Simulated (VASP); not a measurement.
OSZICAR of a VASP run on Pt$_{16}$W$_{3}$S$_{6}$:

**OSZICAR**
```
...
DAV:   6    -0.164110479203E+03    0.93937E-04   -0.12751E-03  1512   0.138E-01    0.166E-01
DAV:   7    -0.164110349605E+03    0.12960E-03   -0.85093E-04  1512   0.108E-01    0.806E-02
DAV:   8    -0.164110322168E+03    0.27437E-04   -0.30174E-04  1472   0.679E-02    0.358E-02
DAV:   9    -0.164110319067E+03    0.31013E-05   -0.86076E-05  1024   0.405E-02
  21 F= -.17831049E+03 E0= -.17830396E+03  d E =-.546451E-02
       N       E                     dE             d eps       ncg     rms          rms(c)
DAV:   1    -0.164102844151E+03    0.74780E-02   -0.99423E-01  1280   0.227E+00    0.227E-01
DAV:   2    -0.164104430782E+03   -0.15866E-02   -0.15692E-02  1472   0.392E-01    0.252E-01
DAV:   3    -0.164108551595E+03   -0.41208E-02   -0.24484E-02  1672   0.568E-01    0.713E-01
DAV:   4    -0.164104591465E+03    0.39601E-02   -0.24081E-02  1720   0.562E-01    0.289E-01
DAV:   5    -0.164103960440E+03    0.63103E-03   -0.24600E-03  1616   0.189E-01    0.961E-02
DAV:   6    -0.164103975684E+03   -0.15244E-04   -0.41317E-04  1552   0.776E-02    0.106E-01
DAV:   7    -0.164103958744E+03    0.16940E-04   -0.25569E-04  1496   0.584E-02    0.735E-02
DAV:   8    -0.164103928710E+03    0.30034E-04   -0.28236E-04  1488   0.653E-02    0.396E-02
DAV:   9    -0.164103920932E+03    0.77783E-05   -0.46828E-05  1016   0.309E-02
  22 F= -.17831163E+03 E0= -.17830493E+03  d E =-.661030E-02
       N       E                     dE             d eps       ncg     rms          rms(c)
DAV:   1    -0.164096653144E+03    0.72756E-02   -0.25839E+00  1288   0.360E+00    0.471E-01
DAV:   2    -0.164102762692E+03   -0.61095E-02   -0.49426E-02  1456   0.739E-01    0.523E-01
DAV:   3    -0.164146587785E+03   -0.43825E-01   -0.21560E-01  1888   0.168E+00    0.244E+00
DAV:   4    -0.164101083833E+03    0.45504E-01   -0.13191E-01  1984   0.118E+00    0.420E-01
DAV:   5    -0.164100461812E+03    0.62202E-03   -0.35784E-03  1488   0.224E-01    0.256E-01
DAV:   6    -0.164100248427E+03    0.21339E-03   -0.26172E-03  1624   0.224E-01    0.197E-01
DAV:   7    -0.164100068350E+03    0.18008E-03   -0.70569E-04  1496   0.103E-01    0.948E-02
DAV:   8    -0.164100171610E+03   -0.10326E-03   -0.67476E-04  1680   0.113E-01    0.137E-01
DAV:   9    -0.164100053602E+03    0.11801E-03   -0.36470E-04  1536   0.796E-02    0.673E-02
DAV:  10    -0.164100064711E+03   -0.11110E-04   -0.74939E-05  1352   0.411E-02    0.579E-02
DAV:  11    -0.164100040634E+03    0.24077E-04   -0.43162E-05   848   0.273E-02    0.267E-02
DAV:  12    -0.164100037502E+03    0.31325E-05   -0.13410E-05   792   0.137E-02
  23 F= -.17831746E+03 E0= -.17831031E+03  d E =-.582906E-02
       N       E                     dE             d eps       ncg     rms          rms(c)
DAV:   1    -0.164064372579E+03    0.35668E-01   -0.13167E+01  1288   0.812E+00    0.109E+00
DAV:   2    -0.164085454084E+03   -0.21082E-01   -0.22140E-01  1472   0.146E+00    0.736E-01
DAV:   3    -0.164094636124E+03   -0.91820E-02   -0.75905E-02  1520   0.106E+00    0.129E+00
DAV:   4    -0.164091731313E+03    0.29048E-02   -0.11624E-01  1576   0.121E+00    0.107E+00
DAV:   5    -0.164086722718E+03    0.50086E-02   -0.90923E-02  1600   0.109E+00    0.830E-01
DAV:   6    -0.164083256538E+03    0.34662E-02   -0.19332E-02  1600   0.546E-01    0.512E-01
DAV:   7    -0.164082841240E+03    0.41530E-03   -0.11089E-02  1624   0.408E-01    0.364E-01
DAV:   8    -0.164081774530E+03    0.10667E-02   -0.30983E-03  1528   0.234E-01    0.180E-01
DAV:   9    -0.164081502625E+03    0.27190E-03   -0.98934E-04  1752   0.117E-01    0.528E-02
DAV:  10    -0.164081533008E+03   -0.30382E-04   -0.25093E-04  1528   0.612E-02    0.606E-02
DAV:  11    -0.164081542856E+03   -0.98476E-05   -0.25742E-04  1368   0.719E-02    0.537E-02
DAV:  12    -0.164081509899E+03    0.32957E-04   -0.10020E-04  1056   0.484E-02    0.218E-02
DAV:  13    -0.164081508226E+03    0.16726E-05   -0.21597E-05   856   0.168E-02
  24 F= -.17832092E+03 E0= -.17831281E+03  d E =-.928256E-02
       N       E                     dE             d eps       ncg     rms          rms(c)
DAV:   1    -0.164086375554E+03   -0.48657E-02   -0.82875E-01  1288   0.204E+00    0.264E-01
DAV:   2    -0.164087669465E+03   -0.12939E-02   -0.13877E-02  1472   0.365E-01    0.177E-01
DAV:   3    -0.164088845855E+03   -0.11764E-02   -0.69107E-03  1512   0.319E-01    0.408E-01
DAV:   4    -0.164087709467E+03    0.11364E-02   -0.73911E-03  1544   0.313E-01    0.200E-01
DAV:   5    -0.164087669840E+03    0.39626E-04   -0.30123E-03  1552   0.196E-01    0.176E-01
DAV:   6    -0.164087529169E+03    0.14067E-03   -0.10457E-03  1584   0.132E-01    0.124E-01
DAV:   7    -0.164087480429E+03    0.48740E-04   -0.49640E-04  1600   0.855E-02    0.664E-02
DAV:   8    -0.164087440223E+03    0.40206E-04   -0.15388E-04  1552   0.536E-02    0.232E-02
DAV:   9    -0.164087439852E+03    0.37102E-06   -0.30133E-05   832   0.201E-02
  25 F= -.17832132E+03 E0= -.17831346E+03  d E =-.969012E-02
       N       E                     dE             d eps       ncg     rms          rms(c)
DAV:   1    -0.164080664563E+03    0.67757E-02   -0.20436E+00  1280   0.322E+00    0.304E-01
DAV:   2    -0.164084769470E+03   -0.41049E-02   -0.34117E-02  1488   0.587E-01    0.512E-01
DAV:   3    -0.164090564512E+03   -0.57950E-02   -0.53430E-02  1840   0.818E-01    0.873E-01
DAV:   4    -0.164083878460E+03    0.66861E-02   -0.43787E-02  1832   0.757E-01    0.391E-01
DAV:   5    -0.164083415078E+03    0.46338E-03   -0.18347E-03  1552   0.142E-01    0.260E-01
DAV:   6    -0.164083074913E+03    0.34017E-03   -0.28965E-03  1648   0.216E-01    0.187E-01
DAV:   7    -0.164083096666E+03   -0.21753E-04   -0.13289E-03  1600   0.145E-01    0.144E-01
DAV:   8    -0.164082884601E+03    0.21207E-03   -0.76184E-04  1552   0.119E-01    0.598E-02
DAV:   9    -0.164082879244E+03    0.53566E-05   -0.10045E-04  1512   0.444E-02    0.291E-02
DAV:  10    -0.164082876328E+03    0.29160E-05   -0.57601E-05   976   0.326E-02
  26 F= -.17832390E+03 E0= -.17831558E+03  d E =-.257359E-02
       N       E                     dE             d eps       ncg     rms          rms(c)
DAV:   1    -0.164079407364E+03    0.34719E-02   -0.42601E-01  1280   0.147E+00    0.148E-01
DAV:   2    -0.164080093531E+03   -0.68617E-03   -0.67538E-03  1472   0.253E-01    0.155E-01
DAV:   3    -0.164082249636E+03   -0.21561E-02   -0.10813E-02  1712   0.377E-01    0.528E-01
DAV:   4    -0.164079963153E+03    0.22865E-02   -0.70451E-03  1688   0.296E-01    0.135E-01
DAV:   5    -0.164079977587E+03   -0.14434E-04   -0.51621E-04  1504   0.889E-02    0.117E-01
DAV:   6    -0.164079954695E+03    0.22892E-04   -0.31101E-04  1512   0.688E-02    0.101E-01
DAV:   7    -0.164079901723E+03    0.52971E-04   -0.34288E-04  1560   0.733E-02    0.365E-02
DAV:   8    -0.164079892821E+03    0.89019E-05   -0.91168E-05  1264   0.410E-02
  27 F= -.17832418E+03 E0= -.17831569E+03  d E =-.285331E-02
       N       E                     dE             d eps       ncg     rms          rms(c)
DAV:   1    -0.164076800541E+03    0.31012E-02   -0.79210E-01  1280   0.200E+00    0.217E-01
DAV:   2    -0.164079928227E+03   -0.31277E-02   -0.19461E-02  1536   0.484E-01    0.484E-01
DAV:   3    -0.164080507840E+03   -0.57961E-03   -0.31502E-02  1624   0.642E-01    0.575E-01
DAV:   4    -0.164077914460E+03    0.25934E-02   -0.96885E-03  1616   0.342E-01    0.148E-01
DAV:   5    -0.164077857873E+03    0.56588E-04   -0.74578E-04  1520   0.968E-02    0.939E-02
DAV:   6    -0.164077878137E+03   -0.20265E-04   -0.44459E-04  1680   0.958E-02    0.941E-02
DAV:   7    -0.164077834256E+03    0.43881E-04   -0.19075E-04  1456   0.574E-02    0.516E-02
DAV:   8    -0.164077876731E+03   -0.42475E-04   -0.33706E-04  1400   0.814E-02    0.808E-02
DAV:   9    -0.164077827730E+03    0.49000E-04   -0.21168E-04  1544   0.611E-02    0.386E-02
DAV:  10    -0.164077820716E+03    0.70141E-05   -0.27593E-05   944   0.257E-02
  28 F= -.17832540E+03 E0= -.17831667E+03  d E =-.121905E-02
       N       E                     dE             d eps       ncg     rms          rms(c)
DAV:   1    -0.164075715131E+03    0.21126E-02   -0.27005E-01  1280   0.117E+00    0.129E-01
DAV:   2    -0.164076750319E+03   -0.10352E-02   -0.65083E-03  1536   0.279E-01    0.271E-01
DAV:   3    -0.164077117839E+03   -0.36752E-03   -0.11269E-02  1624   0.385E-01    0.359E-01
DAV:   4    -0.164076103569E+03    0.10143E-02   -0.35602E-03  1616   0.205E-01    0.936E-02
DAV:   5    -0.164076077834E+03    0.25735E-04   -0.27290E-04  1528   0.600E-02    0.523E-02
DAV:   6    -0.164076092177E+03   -0.14343E-04   -0.15891E-04  1416   0.572E-02    0.634E-02
DAV:   7    -0.164076072311E+03    0.19866E-04   -0.63454E-05  1040   0.327E-02    0.277E-02
DAV:   8    -0.164076082283E+03   -0.99725E-05   -0.94738E-05  1024   0.433E-02
  29 F= -.17832558E+03 E0= -.17831665E+03  d E =-.140374E-02
       N       E                     dE             d eps       ncg     rms          rms(c)
DAV:   1    -0.164074492984E+03    0.15793E-02   -0.23993E-01  1280   0.111E+00    0.142E-01
DAV:   2    -0.164078104420E+03   -0.36114E-02   -0.15866E-02  1600   0.442E-01    0.626E-01
DAV:   3    -0.164074789596E+03    0.33148E-02   -0.12866E-02  1568   0.412E-01    0.825E-02
DAV:   4    -0.164075075413E+03   -0.28582E-03   -0.16880E-03  1488   0.154E-01    0.193E-01
DAV:   5    -0.164074917199E+03    0.15821E-03   -0.37592E-04  1456   0.722E-02    0.131E-01
DAV:   6    -0.164074863551E+03    0.53647E-04   -0.19284E-04  1496   0.547E-02    0.987E-02
DAV:   7    -0.164074806664E+03    0.56887E-04   -0.20236E-04  1296   0.564E-02    0.345E-02
DAV:   8    -0.164074803098E+03    0.35663E-05   -0.48745E-05  1072   0.288E-02
  30 F= -.17832588E+03 E0= -.17831690E+03  d E =-.297912E-03
```

Problem. Which electronic solver shows in the log?

Solution. It is blocked Davidson (ALGO = Normal, or the opening steps of other solvers). The INCAR had ALGO = Normal.

Problem. Can the final energy be trusted as converged?

Solution. Its electronic and ionic loops converged, which doesn't test the cutoff or k-mesh. It stopped with EDIFF = 1E-5, NELM = 100, NSW = 70 and EDIFFG = -0.03 after 30 ionic steps (PBE GGA with D3 dispersion (Becke-Johnson damping), plane waves, VASP's PBE PAW potentials (set 64)).

The cell is a WS$_2$ layer on a four-layer Pt slab. Both share one in-plane lattice that was held fixed, with the Pt compressed in plane to fit, so the energy is that of a strained stack.
